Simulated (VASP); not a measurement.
Input of a VASP 6.6.1 run:

Contents of INCAR:

```
SYSTEM = ZnP
ALGO = Normal
EDIFF = 1E-6
ENCUT = 520
GGA = 91
ISIF = 2
ISMEAR = -1
LASPH = .TRUE.
LCHARG = .FALSE.
LREAL = .FALSE.
LWAVE = .FALSE.
NBANDS = 16
NELM = 80
PREC = Accurate
SIGMA = 0.05
```

KPOINTS

```
k-points
0
G
  8 8 8
  0 0 0
```

File POSCAR:

```
ZnP
1.0
    3.4193851600      0.0000000000      0.0000000000
    0.0000000000      3.4193851600      0.0000000000
    0.0000000000      0.0000000000      3.4193851600
Zn P
1 1
Direct
    0.0000000000      0.0000000000      0.0000000000
    0.5000000000      0.5000000000      0.5000000000
```

The input KPOINTS_OPT:

```
path GXMGRX,MR
15
line-mode
reciprocal
 0.0000000000  0.0000000000  0.0000000000  G
 0.0000000000  0.5000000000  0.0000000000  X

 0.0000000000  0.5000000000  0.0000000000  X
 0.5000000000  0.5000000000  0.0000000000  M

 0.5000000000  0.5000000000  0.0000000000  M
 0.0000000000  0.0000000000  0.0000000000  G

 0.0000000000  0.0000000000  0.0000000000  G
 0.5000000000  0.5000000000  0.5000000000  R

 0.5000000000  0.5000000000  0.5000000000  R
 0.0000000000  0.5000000000  0.0000000000  X

 0.5000000000  0.5000000000  0.0000000000  M
 0.5000000000  0.5000000000  0.5000000000  R
```

Potentials or basis: VASP PAW PBE potentials, release 64 (Zn, P).

Command:

```console
$ cat potpaw_PBE.64/Zn/POTCAR potpaw_PBE.64/P/POTCAR > POTCAR
$ mpirun -np 1 vasp_std > vasp.out
```

What does it give for the band gap along the path?

None (metal or under the smearing width).

Estimate the pressure.

-11.6 GPa.

Levels at the corners of the path, in eV from the Fermi level:
```csv
point,band 6,band 7,band 8,band 9,band 10,band 11,band 12,band 13
Γ,-6.69,-0.26,-0.15,-0.15,-0.15,5.60,5.60,10.73
X,-6.68,-5.73,1.18,1.18,3.92,4.34,6.30,6.30
X,-6.68,-5.73,1.18,1.18,3.92,4.34,6.30,6.30
M,-6.34,-3.91,-3.91,-1.93,1.62,7.86,7.86,8.47
M,-6.34,-3.91,-3.91,-1.93,1.62,7.86,7.86,8.47
Γ,-6.69,-0.26,-0.15,-0.15,-0.15,5.60,5.60,10.73
Γ,-6.69,-0.26,-0.15,-0.15,-0.15,5.60,5.60,10.73
R,-6.59,-1.69,-1.69,-1.69,1.03,1.30,1.30,1.30
R,-6.59,-1.69,-1.69,-1.69,1.03,1.30,1.30,1.30
X,-6.68,-5.73,1.18,1.18,3.92,4.34,6.30,6.30
M,-6.34,-3.91,-3.91,-1.93,1.62,7.86,7.86,8.47
R,-6.59,-1.69,-1.69,-1.69,1.03,1.30,1.30,1.30
```

Caveat: the PAW data sets were made with another functional, which shifts forces and pressure a little.

The PW91 band structure behind this (2 atoms in its input) took 24 s (wall time) on one MPI rank of Intel Xeon Platinum 8488C (Sapphire Rapids). The host was shared, so the time is rough.
